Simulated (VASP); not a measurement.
Data:

GaNi is modelled in the cubic space group Pm-3m (No. 221), the CsCl type structure, Pearson symbol cP2. Cell: a = b = c = 2.874 Å, α = β = γ = 90.00°. Ga on 1a is coordinated by 8 Ni at 2.489 Å and 6 Ga at 2.874 Å. Ni on 1b is surrounded by 8 Ga at 2.489 Å and 6 Ni at 2.874 Å. (Neighbours: up to the widest gap in distance over summed covalent radii, below 1.35, at either atom.)

Method: r2SCAN meta-GGA, VASP's PBE PAW potentials (set 64) (plane waves; VASP). Numerical set-up: 480 eV cut-off, 12×12×12 Γ-centred mesh, first-order Methfessel-Paxton smearing of 0.10 eV, potentials Ga_d Ni.

Each relaxation starts from this cell, which is not the zero-pressure cell of this method; other phases were not tried.

Q: The cell is relaxed at 1 GPa. What happens?

A: The volume per atom goes from 11.87 to 11.87 Å³ (0.0 %), and the cell becomes a = b = c = 2.874 Å, α = β = γ = 90.00°, space group Pm-3m. The starting cell is already under 0.93 GPa with this method, so almost nothing is left to compress; this is not the change from zero pressure.

Q: The cell is relaxed at 5 GPa. What happens?

A: The volume per atom goes from 11.87 (at 0.93 GPa) to 11.61 Å³ (-2.2 %), and the cell becomes a = 2.853 Å, b = 2.853 Å, c = 2.853 Å, α = 90.00°, β = 90.00°, γ = 90.00°, space group Pm-3m.

Failed runs are left out, and for metals the shear rows, which the mesh's noise covers.

The structure comes from a computed database's GaNi entry (Pm-3m); how it stands against other phases isn't given here. The run is not spin-polarised, so no magnetic state was tried. The electron count is odd and the run is not spin-polarised, which forces a metal.
